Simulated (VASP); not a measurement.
# NaNbCl3 (Pm-3m) in VASP: a series of runs

Runs on NaNbCl3. Level: PBEsol. Tasks: single point, relaxation of cell and atoms.

All numbers are computed with VASP 6.6.1; they aren't measurements. Logs are shortened: lines on timing, memory, paths and dates and some standing lists are left out, and cuts for length are marked.

### 1 The cell of the first run

The structure is cubic, space group Pm-3m (No. 221). The conventional cell has a = 4.877 Å, b = 4.877 Å, c = 4.877 Å, α = 90.00°, β = 90.00°, γ = 90.00°. Within 4.5 Å of Na (site symmetry m-3m) lie 12 Cl at 3.45 Å and 8 Nb at 4.22 Å. Within 3.2 Å of Nb (site symmetry m-3m) lie 6 Cl at 2.44 Å. Cl (site symmetry 4/mmm) has 2 Nb at 2.44 Å within 3.2 Å.

### 2 Single point, PBEsol

Input file INCAR:

```
SYSTEM = NaNbCl3
PREC = Accurate
ENCUT = 520
EDIFF = 1E-6
ISMEAR = -1
SIGMA = 0.02
LREAL = .FALSE.
LASPH = .TRUE.
NELM = 60
ALGO = Normal
ISIF = 2
LWAVE = .FALSE.
LCHARG = .FALSE.
GGA = PS
NBANDS = 28
```

Input file KPOINTS:

```
regular mesh
0
G
  4 4 4
  0 0 0
```

Input file POSCAR:

```
NaNbCl3
1.0
    4.8772317333      0.0000000000      0.0000000000
    0.0000000000      4.8772317333      0.0000000000
    0.0000000000      0.0000000000      4.8772317333
Na Nb Cl
1 1 3
Direct
    0.0000000000      0.0000000000      0.0000000000
    0.5000000000      0.5000000000      0.5000000000
    0.5000000000      0.5000000000      0.0000000000
    0.5000000000      0.0000000000      0.5000000000
    0.0000000000      0.5000000000      0.5000000000
```

Potentials or basis: VASP PAW PBE potentials, release 64 (Na_pv, Nb_sv, Cl).

On the command line:

```
$ cat potpaw_PBE.64/Na_pv/POTCAR potpaw_PBE.64/Nb_sv/POTCAR potpaw_PBE.64/Cl/POTCAR > POTCAR
$ mpirun -np 1 vasp_std > vasp.out
```

OUTCAR:

```text
SYSTEM = NaNbCl3
   PREC = Accurate
   ENCUT = 520
   EDIFF = 1E-6
   ISMEAR = -1
   LREAL = .FALSE.
   LASPH = .TRUE.
   NELM = 60
   ISIF = 2
   GGA = PS

 ion  position               nearest neighbor table
   1  0.000  0.000  0.000-
   2  0.500  0.500  0.500-   3 2.44   4 2.44   5 2.44   3 2.44   4 2.44   5 2.44
   3  0.500  0.500  0.000-   2 2.44   2 2.44
   4  0.500  0.000  0.500-   2 2.44   2 2.44
   5  0.000  0.500  0.500-   2 2.44   2 2.44

  LATTYP: Found a simple cubic cell.
 ALAT       =     4.8772317333

  Lattice vectors:

 A1 = (   4.8772317333,   0.0000000000,   0.0000000000)
 A2 = (   0.0000000000,   4.8772317333,   0.0000000000)
 A3 = (   0.0000000000,   0.0000000000,   4.8772317333)

Analysis of symmetry for initial positions (statically):
=====================================================================
 Subroutine PRICEL returns:
 Original cell was already a primitive cell.

 Routine SETGRP: Setting up the symmetry group for a
 simple cubic supercell.

 Subroutine GETGRP returns: Found 48 space group operations
 (whereof 48 operations were pure point group operations)
 out of a pool of 48 trial point group operations.

The static configuration has the point symmetry O_h .

Analysis of symmetry for dynamics (positions and initial velocities):
=====================================================================
 Subroutine PRICEL returns:
 Original cell was already a primitive cell.

 Routine SETGRP: Setting up the symmetry group for a
 simple cubic supercell.

 Subroutine GETGRP returns: Found 48 space group operations
 (whereof 48 operations were pure point group operations)
 out of a pool of 48 trial point group operations.

The dynamic configuration has the point symmetry O_h .

 Subroutine INISYM returns: Found 48 space group operations
 (whereof 48 operations are pure point group operations),
 and found     1 'primitive' translations

----------------------------------------------------------------------------------------

                                     Primitive cell

  volume of cell :     116.0166

  direct lattice vectors                    reciprocal lattice vectors
     4.877231733  0.000000000  0.000000000     0.205034342  0.000000000  0.000000000
     0.000000000  4.877231733  0.000000000     0.000000000  0.205034342  0.000000000
     0.000000000  0.000000000  4.877231733     0.000000000  0.000000000  0.205034342

  length of vectors
     4.877231733  4.877231733  4.877231733     0.205034342  0.205034342  0.205034342

  position of ions in fractional coordinates (direct lattice)
     0.000000000  0.000000000  0.000000000
     0.500000000  0.500000000  0.500000000
     0.500000000  0.500000000  0.000000000
     0.500000000  0.000000000  0.500000000
     0.000000000  0.500000000  0.500000000

  ion indices of the primitive-cell ions
   primitive index   ion index
                 1           1
                 2           2
                 3           3
                 4           4
                 5           5

----------------------------------------------------------------------------------------

 KPOINTS: regular mesh

Automatic generation of k-mesh.
 Grid dimensions read from file:
 generate k-points for:    4    4    4

 Generating k-lattice:

  Cartesian coordinates                     Fractional coordinates (reciprocal lattice)
     0.051258586  0.000000000  0.000000000     0.250000000  0.000000000  0.000000000
     0.000000000  0.051258586  0.000000000     0.000000000  0.250000000  0.000000000
     0.000000000  0.000000000  0.051258586     0.000000000  0.000000000  0.250000000

  Length of vectors
     0.051258586  0.051258586  0.051258586

  Shift w.r.t. Gamma in fractional coordinates (k-lattice)
     0.000000000  0.000000000  0.000000000

 Subroutine IBZKPT returns following result:
 ===========================================

 Found     10 irreducible k-points:

 Following reciprocal coordinates:
            Coordinates               Weight
  0.000000  0.000000  0.000000      1.000000
  0.250000  0.000000  0.000000      6.000000
  0.500000  0.000000  0.000000      3.000000
  0.250000  0.250000  0.000000     12.000000
  0.500000  0.250000  0.000000     12.000000
  0.500000  0.500000  0.000000      3.000000
  0.250000  0.250000  0.250000      8.000000
  0.500000  0.250000  0.250000     12.000000
  0.500000  0.500000  0.250000      6.000000
  0.500000  0.500000  0.500000      1.000000
   k-points           NKPTS =     10   k-points in BZ     NKDIM =     10   number of bands    NBANDS=     28
   number of dos      NEDOS =    301   number of ions     NIONS =      5
   total plane-waves  NPLWV =  46656
   dimension x,y,z NGX =    36 NGY =   36 NGZ =   36
   dimension x,y,z NGXF=    72 NGYF=   72 NGZF=   72
   ions per type =               1   1   3
   NGX,Y,Z   is equivalent  to a cutoff of  12.27, 12.27, 12.27 a.u.
   NGXF,Y,Z  is equivalent  to a cutoff of  24.54, 24.54, 24.54 a.u.
 SYSTEM =  NaNbCl3
   PREC   = accura    normal or accurate (medium, high low for compatibility)
   ISTART =      0    job   : 0-new  1-cont  2-samecut
   ICHARG =      2    charge: 1-file 2-atom 10-const
   ISPIN  =      1    spin polarized calculation?
   LNONCOLLINEAR =      F non collinear calculations
   LSORBIT =      F    spin-orbit coupling
   LASPH  =      T    aspherical Exc in radial PAW
   ENCUT  =  520.0 eV  38.22 Ry    6.18 a.u.   9.07  9.07  9.07*2*pi/ulx,y,z
   NELM   =     60;   NELMIN=  2; NELMDL= -5     # of ELM steps
   EDIFF  = 0.1E-05   stopping-criterion for ELM
   LREAL  =      F    real-space projection
   EDIFFG = 0.1E-04   stopping-criterion for IOM
   NSW    =      0    number of steps for IOM
   IBRION =     -1    ionic relax: 0-MD 1-quasi-New 2-CG
   NFREE  =      0    steps in history (QN), initial steepest desc. (CG)
   ISIF   =      2    stress and relaxation
   ISYM   =      2    0-nonsym 1-usesym 2-fastsym
   POTIM  = 0.5000    time-step for ionic-motion
   TEBEG  =    0.0;   TEEND  =   0.0 temperature during run
   PSTRESS=    0.0 pullay stress
   NELECT =      41.0000    total number of electrons
   NUPDOWN=      -1.0000    fix difference up-down
   EMIN   =  10.00;   EMAX   =-10.00  energy-range for DOS
   EFERMI =   0.00;   METHOD = LEGACY
   ISMEAR =    -1;   SIGMA  =   0.02  broadening in eV -4-tet -1-fermi 0-gaus
   EFERMI_NEDOS =   21; number of points for ismear=-14 and -15
   IALGO  =     38    algorithm
   IMIX   =      4    mixing-type and parameters
     AMIX     =   0.40;   BMIX     =  1.00
     AMIX_MAG =   1.60;   BMIX_MAG =  1.00
  volume/ion in A,a.u.               =      23.20       156.58
  Fermi-wavevector in a.u.,A,eV,Ry     =   1.157434  2.187232 18.227077  1.339652
  Thomas-Fermi vector in A             =   2.294045
   LORBIT       =      0    0 simple, 1 ext, 2 COOP (PROOUT), +10 PAW based schemes
   GGA     = PS    functional components
   LHFCALC =     F    Hartree Fock is set to
   AEXX    =    0.0000 exact exchange contribution
   IVDW    =     0    specifies the selected vdW correction
   LEPSILON=     F    determine dielectric tensor
   LRPA    =     F    only Hartree local field effects (RPA)
 non-spin polarized calculation
  energy-cutoff  :      520.00
  volume of cell :      116.02
 maximum number of plane-waves:      3136
   NGX = 19   NGY = 19   NGZ = 19

 number of electron      40.9999999 magnetization

 Free energy of the ion-electron system (eV)
  ---------------------------------------------------
  ext. energy  EPLUGINS =         0.00000000
  ---------------------------------------------------
  free energy    TOTEN  =       -23.08833235 eV

  energy without entropy =      -23.07912160  energy(sigma->0) =      -23.08372697

 E-fermi :   5.4703     XC(G=0):  -8.9271

 val. band max:        5.4245424534   @ k =   0.5000   0.2500   0.2500
 cond. band min:       5.4858576037   @ k =   0.2500   0.2500   0.2500
 fundamental gap:      0.0613151503
 Fermi energy:         5.4702539713

 k-point     1 :       0.0000    0.0000    0.0000
  band No.  band energies     occupation
      1     -50.2243      2.00000
      2     -26.4432      2.00000
      3     -26.4432      2.00000
      4     -26.4432      2.00000
      5     -20.8602      2.00000
      6     -20.8602      2.00000
[... 20 lines left out ...]
     27       9.4208      0.00000
     28       9.4208      0.00000

 k-point     2 :       0.2500    0.0000    0.0000
  band No.  band energies     occupation
      1     -50.2242      2.00000
      2     -26.4553      2.00000
      3     -26.4430      2.00000
      4     -26.4430      2.00000
      5     -20.8608      2.00000
      6     -20.8602      2.00000
[... 20 lines left out ...]
     27      10.2164      0.00000
     28      10.3695      0.00000

 k-point     3 :       0.5000    0.0000    0.0000
  band No.  band energies     occupation
      1     -50.2241      2.00000
      2     -26.4673      2.00000
      3     -26.4427      2.00000
      4     -26.4427      2.00000
      5     -20.8613      2.00000
      6     -20.8601      2.00000
[... 20 lines left out ...]
     27      10.9900      0.00000
     28      10.9929      0.00000

 k-point     4 :       0.2500    0.2500    0.0000
  band No.  band energies     occupation
      1     -50.2241      2.00000
      2     -26.4551      2.00000
      3     -26.4550      2.00000
      4     -26.4427      2.00000
      5     -20.8607      2.00000
      6     -20.8606      2.00000
[... 144 lines left out ...]
     27       9.6516      0.00000
     28      11.0398      0.00000

 k-point     9 :       0.5000    0.5000    0.2500
  band No.  band energies     occupation
      1     -50.2237      2.00000
      2     -26.4666      2.00000
      3     -26.4666      2.00000
      4     -26.4543      2.00000
      5     -20.8610      2.00000
      6     -20.8610      2.00000
[... 20 lines left out ...]
     27      10.5572      0.00000
     28      10.7238      0.00000

 k-point    10 :       0.5000    0.5000    0.5000
  band No.  band energies     occupation
      1     -50.2236      2.00000
      2     -26.4663      2.00000
      3     -26.4663      2.00000
      4     -26.4663      2.00000
      5     -20.8609      2.00000
      6     -20.8609      2.00000
[... 20 lines left out ...]
     27      10.6869      0.00000
     28      10.6909      0.00000

------------------------ aborting loop because EDIFF is reached ----------------------------------------

  FORCE on cell =-STRESS in cart. coord.  units (eV):
  Direction    XX          YY          ZZ          XY          YZ          ZX
  --------------------------------------------------------------------------------------
  -------------------------------------------------------------------------------------
  Total       -0.0240606     -0.0240606     -0.0240606      0.0000000     -0.0000000      0.0000000
  in kB       -0.3322750     -0.3322750     -0.3322750      0.0000000     -0.0000000      0.0000000
  external PRESSURE =      -0.3322750 kB  Pullay stress =       0.0000000 kB

 VOLUME and BASIS-vectors are now :
 -----------------------------------------------------------------------------
  energy-cutoff  :      520.00
  volume of cell :      116.02
      direct lattice vectors                 reciprocal lattice vectors
     4.877231733  0.000000000  0.000000000     0.205034342  0.000000000  0.000000000
     0.000000000  4.877231733  0.000000000     0.000000000  0.205034342  0.000000000
     0.000000000  0.000000000  4.877231733     0.000000000  0.000000000  0.205034342

 POSITION                                       TOTAL-FORCE (eV/Angst)
 -----------------------------------------------------------------------------------
      0.00000      0.00000      0.00000         0.000000      0.000000      0.000000
      2.43862      2.43862      2.43862         0.000000      0.000000      0.000000
      2.43862      2.43862      0.00000         0.000000      0.000000      0.000000
      2.43862      0.00000      2.43862         0.000000      0.000000      0.000000
      0.00000      2.43862      2.43862         0.000000      0.000000      0.000000
 -----------------------------------------------------------------------------------
    total drift:                                0.000000      0.000000      0.000000

  FREE ENERGIE OF THE ION-ELECTRON SYSTEM (eV)
  ---------------------------------------------------
  free  energy   TOTEN  =       -23.0883323467 eV

  energy  without entropy=      -23.0791216028  energy(sigma->0) =      -23.08372697
```

Wall time 31 s (1 thread of Intel Xeon 8259CL, shared host); peak memory 0.21 GiB.

Results:

```yaml
Free_energy: -23.0883 eV
Pressure: 0.0 GPa
Band_gap_on_the_k_mesh: zero (an odd number of electrons rules out a gap without spin polarisation)
```

Caveat: the PAW data sets were made with another functional, which shifts forces and pressure a little; an odd number of electrons without spin polarisation forces a metal; a magnetic or distorted state may lie lower.

### 3 Relaxation of cell and atoms, PBEsol

This run uses another cell than the first one, of 30.90 Å³/atom.

Input file INCAR:

```
SYSTEM = NaNbCl3
PREC     = Accurate       ! precision mode
ENCUT    = 600            ! plane-wave cutoff, eV
EDIFF    = 1E-6           ! SCF threshold, eV
ISMEAR   = -1             ! smearing method
SIGMA    = 0.02           ! smearing width, eV
LREAL    = .FALSE.        ! projectors in reciprocal space
LASPH    = .TRUE.         ! aspherical terms in the spheres
NELM     = 100            ! most SCF steps
ALGO     = Normal         ! electronic algorithm
ISIF     = 3              ! what is computed and relaxed
LWAVE    = .FALSE.        ! write WAVECAR
LCHARG   = .FALSE.        ! write CHGCAR
GGA      = PS             ! functional
IBRION   = 2              ! ionic algorithm
NSW      = 100            ! ionic steps
EDIFFG   = -0.01          ! ionic threshold
```

Input file KPOINTS:

```
Automatic mesh
0
G
  4 4 4
  0 0 0
```

Edit POSCAR of step 2 so:

```diff
@@ -2,5 +2,5 @@
 1.0
-    4.8772317333      0.0000000000      0.0000000000
-    0.0000000000      4.8772317333      0.0000000000
-    0.0000000000      0.0000000000      4.8772317333
+    5.3658000000      0.0000000000      0.0000000000
+    0.0000000000      5.3658000000      0.0000000000
+    0.0000000000      0.0000000000      5.3658000000
 Na Nb Cl
```

Potentials or basis: VASP PAW PBE potentials, release 64 (Na_pv, Nb_sv, Cl).

On the command line:

```
$ cat potpaw_PBE.64/Na_pv/POTCAR potpaw_PBE.64/Nb_sv/POTCAR potpaw_PBE.64/Cl/POTCAR > POTCAR
$ mpirun -np 1 vasp_std > vasp.out
```

It took 3.5 min on 1 thread of Intel Xeon 8259CL, shared host; peak memory 0.36 GiB.

It converged, with:

| Quantity | Value |
| --- | --- |
| Free energy | -23.0941 eV |
| Relaxed volume | 23.17 Å³/atom |
| Relaxed cell | a = 4.875 Å, b = 4.875 Å, c = 4.875 Å, α = 90.00°, β = 90.00°, γ = 90.00° |
| Space group after relaxing (to 0.1 Å) | Pm-3m (No. 221) |
| Energy gained by relaxing | 248.9 meV/atom |
| Ionic steps | 4 |
| Pressure after relaxing | 0.1 GPa |
| Band gap on the k mesh | zero (an odd number of electrons rules out a gap without spin polarisation) |

Step by step:
| step | energy change (eV) | largest force (eV/Å) | pressure (GPa) | volume (Å³) |
| --- | --- | --- | --- | --- |
| 1 | 0.0000 | 0.0000 | -7.80 | 154.49 |
| 2 | -1.1753 | 0.0000 | -2.86 | 123.25 |
| 3 | -1.2439 | 0.0000 | -0.27 | 116.56 |
| 4 | -1.2443 | 0.0000 | 0.06 | 115.87 |

Final structure:
```xyz
5
Lattice="4.8752 0.0000 0.0000 0.0000 4.8752 0.0000 0.0000 0.0000 4.8752" Properties=species:S:1:pos:R:3 pbc="T T T"
Na    0.0000    0.0000    0.0000
Nb    2.4376    2.4376    2.4376
Cl    2.4376    2.4376    0.0000
Cl    2.4376    0.0000    2.4376
Cl    0.0000    2.4376    2.4376
```

Levels at points of the mesh, in eV from the Fermi level:
```tsv
k point	band 17	band 18	band 19	band 20	band 21	band 22	band 23	band 24
(0.00, 0.00, 0.00)	-4.78	-4.78	-4.78	-1.39	-1.39	-1.39	0.03	0.42
(0.50, 0.00, 0.00)	-5.38	-4.89	-4.89	-1.33	0.34	0.34	0.43	1.81
(0.50, 0.50, 0.00)	-5.71	-5.71	-4.28	0.38	0.38	1.01	1.20	2.52
(0.50, 0.50, 0.50)	-4.26	-4.26	-4.26	0.84	1.24	1.24	1.24	4.15
```

Caveat: the volume moved by over 15 % at a fixed basis, so the end points are rough; the PAW data sets were made with another functional, which shifts forces and pressure a little; an odd number of electrons without spin polarisation forces a metal; a magnetic or distorted state may lie lower.

The gap in the log of VASP goes by the Fermi energy; the results here count the filled bands.